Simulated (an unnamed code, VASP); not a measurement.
# Cross-check of HfTeSe between VASP and the unnamed code, part 2 of 2

One calculation is typed for both programs; each brings its own data sets. How far apart do they land? The cell is taken from a series of runs on this material, whose earlier steps may have relaxed, scaled, displaced or heated it; both programs get it as it stands.

VASP 6.6.1 and the unnamed code.

So far: Set-up; VASP: zone-centre phonons, PBEsol.

## 3. The unnamed code: zone-centre phonons, PBEsol

Level of this step: the unnamed code beside VASP: Kohn-Sham DFT, plane waves, PBEsol (unnamed code).

The unnamed code runs on its PAW soft_1 files.

The same cell, functional, mesh and smearing now go to the unnamed code, which takes its cutoff from its data sets.

The input, input.yaml:

```yaml
crystal:
  lattice:
    - [3.7926951833, 0.0, 0.0]
    - [-1.8963475917, 3.3831074889, 0.0]
    - [0.0, 0.0, 30.0]
  atoms:
    - { symbol: Hf, position: [0.0002827797, 0.0005655595, 0.336496619] }
    - { symbol: Se, position: [0.3306509332, 0.6613018663, 0.3849213268] }
    - { symbol: Te, position: [0.6690662871, 0.3381325741, 0.2752487209] }
  periodic: [true, true, false]
kpoints:
  mp_grid: { grid: [12, 12, 1] }
hamiltonian:
  xc: pbesol
  pseudopotentials: { kind: paw, paw: { folder: soft_1 }, xc_functional: pbe }
scf:
  occupations: { method: methfessel_paxton, width: 0.2 }
output:
  eigenvalues: true
phonons:
  method: dfpt
```

Launch:

```sh
$ dft run input.yaml --threads 4 --pin off --max-ram 16384MiB --backend cpu --events-out ev --progress --plain --runs-dir out
```

Numbers of over 12 decimals in the logs are rounded to 6 here.

Output:

```text
zone centre: on kpoints.mp_grid the ground state, and the responses unless they are solved on pairs of k-points, stand on 43 of the mesh's 144 k-points, reduced under 2 symmetry operations, with k and −k counted as one. Each operation leaves every solved displacement unchanged or reverses it
Engine: dft, x86_64-unknown-linux-gnu
Pseudopotentials: kind: paw
Pseudopotential: Hf, paw, valence charge 26, recommended cutoff 420 eV (normal), soft_1/Hf.paw
Pseudopotential: Se, paw, valence charge 16, recommended cutoff 420 eV (normal), soft_1/Se.paw
Pseudopotential: Te, paw, valence charge 16, recommended cutoff 420 eV (normal), soft_1/Te.paw
Functional definition: PBEsol
  exchange = pbesol_x
  correlation = pbesol_c
Crystal: 3 atoms, lattice volume = 384.933 Å³
Basis set: ecut = 420 eV, 7549 PW (Γ), exchange–correlation on 54×54×432 points (8 copies of the dense FFT grid, shifted against one another)
Bands: 35, of which v1, the nominal top of the filled ones, is band 29 counted from 1 (28 counted from 0)
Symmetry: 2 space group operations
k-points: 43 of 144 (time reversal used)
Non-local potential: Hf, projectors of the file, l = 0: 3, l = 1: 2, l = 2: 2, l = 3: 3
Non-local potential: Se, projectors of the file, l = 0: 2, l = 1: 2, l = 2: 3, l = 3: 1
Non-local potential: Te, projectors of the file, l = 0: 2, l = 1: 2, l = 2: 2, l = 3: 1
PAW form: soft (Blöchl's): semilocal exchange-correlation on the pseudo side does not see the compensation charge
PAW frozen core: Hf, regenerated for the run's functional, and the local potential with it (the file was generated under x = pbe(κ = 0.804, μ = 0.219515), c = pbe(β = 0.066725))
PAW frozen core: Se, regenerated for the run's functional, and the local potential with it (the file was generated under x = pbe(κ = 0.804, μ = 0.219515), c = pbe(β = 0.066725))
PAW frozen core: Te, regenerated for the run's functional, and the local potential with it (the file was generated under x = pbe(κ = 0.804, μ = 0.219515), c = pbe(β = 0.066725))
PAW one-centre angular grid: Hf, 590 points (default); XC on 64 Gauss nodes
PAW one-centre angular grid: Se, 590 points (default); XC on 64 Gauss nodes
PAW one-centre angular grid: Te, 590 points (default); XC on 64 Gauss nodes
Initial density: superposition of atomic densities (neutral atoms: chi_scale 0, normalization atom)
Initial wavefunctions: pseudopotential atomic-orbital guess
Functional: x = pbesol(κ = 0.804, μ = 0.123457), c = pbesol(β = 0.046)
iter 1 solved again at ethr=2.52e-3 eV; its pass at ethr=3.10e-3 eV (dr2=1.46e0 eV) is discarded
SCF iter   1: F=—  HF=-27928.135316 eV  |F-HF|=—  |Δ(HF+E_count)|=         —  Δρ=1.60e-2  dr2=1.47e0  ethr=2.52e-3  ⟨swp⟩=1.0  Hψ=10469  notcnv=0
preconditioner: auto → LDOS  [insulator: Δε(μ)=0.153 eV  Ē_g=11.585 eV  σ=0.200 eV  W_gap=0.59  n_scr=52 (ndim 8)  ℏωp=10.4 eV  f_vac=0.761  D(μ)=0.22/eV (n_scr^D=2)  ε∞_Penn≈1.8  β→1.0]
SCF iter   2: F=—  HF=-27928.314417 eV  |F-HF|=—  |Δ(HF+E_count)|=   1.79e-1  S|Δr|=    0.00e0  Δρ=1.64e-2  dr2=1.95e0  ethr=2.52e-3  ⟨swp⟩=4.6  Hψ=4410  notcnv=0  defer=23
SCF iter   3: F=—  HF=-27927.725385 eV  |F-HF|=—  |Δ(HF+E_count)|=   5.89e-1  S|Δr|=    0.00e0  Δρ=2.82e-3  dr2=8.32e-2  ethr=2.52e-3  ⟨swp⟩=3.8  Hψ=3399  notcnv=0  defer=49
SCF iter   4: F=—  HF=-27927.712749 eV  |F-HF|=—  |Δ(HF+E_count)|=   1.26e-2  S|Δr|=    0.00e0  Δρ=1.37e-3  dr2=3.68e-2  ethr=1.43e-4  ⟨swp⟩=2.8  Hψ=3168  notcnv=0  defer=49
SCF iter   5: F=—  HF=-27927.707192 eV  |F-HF|=—  |Δ(HF+E_count)|=   5.56e-3  S|Δr|=    0.00e0  Δρ=5.50e-4  dr2=9.12e-4  ethr=6.35e-5  ⟨swp⟩=2.4  Hψ=1886  notcnv=0  defer=48
SCF iter   6: F=—  HF=-27927.707355 eV  |F-HF|=—  |Δ(HF+E_count)|=   1.63e-4  S|Δr|=    0.00e0  Δρ=1.57e-4  dr2=5.20e-5  ethr=1.57e-6  ⟨swp⟩=3.0  Hψ=3306  notcnv=0  defer=48
SCF iter   7: F=—  HF=-27927.707365 eV  |F-HF|=—  |Δ(HF+E_count)|=   9.75e-6  S|Δr|=    0.00e0  Δρ=5.31e-5  dr2=8.56e-6  ethr=8.96e-8  ⟨swp⟩=3.1  Hψ=3376  notcnv=0  defer=48
SCF iter   8: F=—  HF=-27927.707375 eV  |F-HF|=—  |Δ(HF+E_count)|=   1.06e-5  S|Δr|=    0.00e0  Δρ=1.64e-5  dr2=5.03e-7  ethr=1.48e-8  ⟨swp⟩=3.8  Hψ=3417  notcnv=0  defer=48
SCF iter   9: F=—  HF=-27927.707454 eV  |F-HF|=—  |Δ(HF+E_count)|=   7.87e-5  S|Δr|=    0.00e0  Δρ=4.45e-6  dr2=3.52e-8  ethr=8.67e-10  ⟨swp⟩=2.9  Hψ=3182  notcnv=0  defer=48
SCF iter  10: F=—  HF=-27927.707454 eV  |F-HF|=—  |Δ(HF+E_count)|=   2.83e-7  S|Δr|=    0.00e0  Δρ=8.66e-7  dr2=4.56e-9  ethr=6.06e-11  ⟨swp⟩=3.1  Hψ=2808  notcnv=0  defer=48
SCF iter  11: F=—  HF=-27927.707455 eV  |F-HF|=—  |Δ(HF+E_count)|=   2.08e-8  S|Δr|=    0.00e0  Δρ=2.46e-7  dr2=1.68e-10  ethr=7.87e-12  ⟨swp⟩=3.0  Hψ=2514  notcnv=0  defer=48
SCF iter  12: F=—  HF=-27927.707455 eV  |F-HF|=—  |Δ(HF+E_count)|=   4.78e-9  S|Δr|=    0.00e0  Δρ=6.43e-8  dr2=1.85e-11  ethr=1.00e-12  ⟨swp⟩=2.5  Hψ=2848  notcnv=0  defer=48
SCF iter  13: F=—  HF=-27927.707455 eV  |F-HF|=—  |Δ(HF+E_count)|=  5.35e-10  S|Δr|=    0.00e0  Δρ=2.50e-8  dr2=1.75e-11  ethr=1.00e-12  ⟨swp⟩=22.3  Hψ=11770  notcnv=0
SCF iter  14: F=-27927.707455 eV  HF=-27927.707455 eV  |F-HF|=4.37e-11  |Δ(HF+E_count)|=  5.46e-11  S|Δr|=    0.00e0  Δρ=9.79e-9  dr2=5.85e-13  ethr=1.00e-12  ⟨swp⟩=7.1  Hψ=8049  notcnv=0
SCF 1 converged in 14 iterations: F = -27927.707455 eV  dr2 = 5.85e-13
  greatest PAW one-centre occupation: 1.000 electrons in one spin orbital (limit 2), on the Se atom at site 1 (counted from 0), in its partial waves of l = 2
DFPT response loops at Γ: preconditioner auto → none (partly filled bands, converged f_vac=0.768); β = 0.50; Broyden in place of MSR1
SCF converged after 14 iterations
Stability not checked: this state was not tested for a lower state beside it, because cold or Methfessel-Paxton smearing, or corrected tetrahedra, fill the levels in a way that the test cannot read (fill_not_monotonic; see scf.lower_state_search)
Free energy (F): -27927.707455 eV
Harris-Foulkes:  -27927.707455 eV  (|F-HF|=4.37e-11)
Internal energy: -27927.706500 eV  (E = F + TS)
E sigma→0 (E₀):  -27927.707216 eV
Entropy (-TS):   -0.000954 eV (-0.318 meV/atom)
Fermi energy:    -4.826950 eV
--- Per-component energies (eV) ---
  E_band       = -1698.267117
  E_kinetic    = 689.312750
  E_local      = -153457.245809  (includes V_loc(G=0)·N_el)
  E_nonlocal   = -217.174547
  E_hartree    = 76190.238796
  E_xc         = -469.454616
  E_vxc        = -445.251969  (∫ρ·V_xc dr)
  E_paw        = -14256.972623  (= ΣΔE_a)
  E_vpaw       = -648.384810  (= ΣTr[D̂ρ^β])
  E_aug_tail   = -0.000192  (compensation charges beyond the density's cutoff)
  E_ewald      = 63590.955423
  E_core_change = 2.634319  (= ΣΔE_core)
  E_smearing   = -0.000954  (= −TS)
  E_closure    = 0.000000  (closes the sum)
  Σ components = -27927.707455   (vs F -27927.707455, Δ=0.00e0)
--- Band table (eV; the first three rows and the last of 43) ---
  k-point 0: bands = [... 25 lower, -7.6941, -6.5373, -4.7609, -4.5465, -4.0845, -3.8622, -3.5374, -1.3875 (-1.3876°), ... 2 higher]
  k-point 1: bands = [... 25 lower, -7.6704, -6.3754, -5.5230, -4.8783, -3.9967, -3.5082, -3.2470, -1.2978 (-1.2978°), ... 2 higher]
  k-point 2: bands = [... 25 lower, -7.6168, -6.7194, -6.1118, -5.3196, -4.1821, -3.0256, -2.8809, -1.5631 (-1.5631°), ... 2 higher]
  k-point 42: bands = [... 25 lower, -8.2645, -7.6803, -7.3809, -6.7626, -3.5912, -3.0682, -2.1127, -1.3628, ... 2 higher]
  ° read free of the cell's end (the report's vacuum.weakly_bound_levels)
--- Phonons (Γ-DFPT): 9 representative perturbations + reference, on 43 of 144 k-points (Σ response iterations 39) ---
  k mesh reduced under 2 symmetry operations, with k and −k counted as one. Each operation leaves every solved displacement unchanged or reverses it
  ASR residual: 8.978e-5 → 0.000e0 eV/Å²; symmetrization residual: 4.037e-5 eV/Å²
  ASR residual per site (eV/Å²): 2.81e-5 8.98e-6 8.98e-5
  Γ frequencies (cm⁻¹): 0.00 0.00 0.00 88.84 90.27 139.14 139.67 158.73 203.88
  non-analytic LO–TO correction: not included (Born effective charges unavailable; polar crystals: no LO–TO splitting at Γ)
```

Run time: 98 s. Hardware: 4 threads of Intel Xeon 6975P-C (Granite Rapids), shared host; peak memory 2.2 GiB.

## 4. Comparison

Known differences besides the potentials themselves: the unnamed code cuts the interaction across the vacuum, VASP repeats the sheet without a dipole correction; the data sets hold 58 valence electrons in the unnamed code (on its PAW soft_1 files) and 22 in VASP; the cutoff is 420 eV in the unnamed code and 500 eV in VASP; the unnamed code makes its cores anew for this functional, VASP keeps those of its PBE data sets. Total energies have different zeros and are not compared.

Compared:

| quantity | unnamed code | VASP | difference |
| --- | --- | --- | --- |
| optical mode 1 (cm⁻¹) | 88.8 | 88.3 | +0.57 % |
| optical mode 2 (cm⁻¹) | 90.3 | 89.8 | +0.50 % |
| optical mode 3 (cm⁻¹) | 139.1 | 139.0 | +0.13 % |
| optical mode 4 (cm⁻¹) | 139.7 | 139.5 | +0.15 % |
| optical mode 5 (cm⁻¹) | 158.7 | 158.9 | -0.12 % |
| optical mode 6 (cm⁻¹) | 203.9 | 203.8 | +0.03 % |

Modes are paired by rising frequency, not by their patterns, so a pair may set unlike modes beside each other; they are those without the splitting of longitudinal modes. Where the cell holds vacuum, a pressure given here is an average over it and none of the material.

## 5. Summary of results

```yaml
r_m_s_difference_of_the_optical_zone_centre_modes_each_program_s_sorted_by_frequency_zone_centre_phonons_pbesol: 0.31 cm⁻¹
difference_in_optical_mode_1_zone_centre_phonons_pbesol: +0.6 %
```

The r.m.s. difference of the optical zone-centre modes, each program's sorted by frequency is 0.31 cm⁻¹ (zone-centre phonons, PBEsol). The data sets hold unlike numbers of valence electrons (58 in the unnamed code and 22 in VASP), so part of the differences may come from the potentials. Among the rows given in per cent, the largest difference of the zone-centre phonons, PBEsol pair is in optical mode 1, +0.6 %. Such differences can come from data sets, numerical settings and the points named under the comparisons, not from the functional's error against experiment.

[Lines on the potential files, build, host, timing and source positions are cut from VASP's logs without a mark.]

[Logs are printed without paths, hosts, clocks, repeated set-up lines and the standing remarks that a program may print on its own settings, such as how far it seeks lower states.]

[Hosts, paths, dates, database ids (printed as entryN), source tags and the programs' standing remarks are cut or masked in the printed files.]

[VASP runs that did not converge can be left out without a line of their own.]
